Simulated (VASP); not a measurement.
Computed with PBEsol GGA, VASP's PBE PAW potentials (set 64) (plane waves; VASP 6.6.1). Each cell was relaxed at this level, without spin-orbit coupling.

Which of these comes out without a gap?
(A) La2O3, P-3m1 (164)
(B) Ir, Fm-3m (225)
(C) ZrS2, P-3m1 (164)
(D) SrO, Fm-3m (225)

B, Ir, Fm-3m (225). The others have gaps of 0.76 eV (ZrS2, P-3m1 (164)), 3.15 eV (SrO, Fm-3m (225)), 3.78 eV (La2O3, P-3m1 (164)).
